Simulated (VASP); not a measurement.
# Cr₃GaN: spin-polarised run without U

Cr₃GaN, Pm-3m (no. 221), 5 atoms in the cell. LDA; PAW potentials Ga_d, Cr_pv, N (LDA set).

Form of DFT+U: none; U: none; Moments started: antiparallel.

## Input

INCAR:
```
PREC     = Accurate       # precision mode
ENCUT    = 520            # plane-wave cutoff, eV
EDIFF    = 1E-6           # SCF threshold, eV
NELM     = 200            # most SCF steps
ALGO     = Normal         # electronic algorithm
ISMEAR   = 0              # smearing method
SIGMA    = 0.05           # smearing width, eV
LREAL    = False          # projectors in reciprocal space
LASPH    = True           # aspherical terms in the spheres
LMAXMIX  = 4              # l up to which the mixer works
LORBIT   = 11             # projections on sites
LWAVE    = False          # write WAVECAR
LCHARG   = False          # write CHGCAR
GGA      = CA             # functional
VOSKOWN  = 1            
ISPIN    = 2              # spin polarisation
MAGMOM   = 0 4 -4 4 0     # initial moments
ISIF     = 2              # what is computed and relaxed
AMIX     = 0.2          
BMIX     = 1E-4         
AMIX_MAG = 0.8          
BMIX_MAG = 1E-4          
```

KPOINTS:
```
k-points
0
Gamma
  6 6 6
```

POSCAR:
```
Cr3GaN
1.0
    3.8292020000      0.0000000000      0.0000000000
    0.0000000000      3.8292020000      0.0000000000
    0.0000000000      0.0000000000      3.8292020000
Ga Cr N
1 3 1
Direct
    0.0000000000      0.0000000000      0.0000000000
    0.5000000000      0.5000000000      0.0000000000
    0.0000000000      0.5000000000      0.5000000000
    0.5000000000      0.0000000000      0.5000000000
    0.5000000000      0.5000000000      0.5000000000
```

Commands:
```
cat potpaw_LDA.64/Ga_d/POTCAR potpaw_LDA.64/Cr_pv/POTCAR potpaw_LDA.64/N/POTCAR > POTCAR
mpirun -np 4 vasp_std > vasp.out
```

## Result

- Gap (eV): 0.00
- Largest site moment (muB): 0.63

The moments started antiparallel.

Limits: The cell is the same for all forms and was relaxed for none; one set of starting moments was run, so another spin state or magnetic order may lie lower.

VASP 6.6.1 took 129 s on 4 cores (Intel Xeon Platinum 8259CL @ 2.50GHz (Skylake/Cascade Lake)), a shared host.
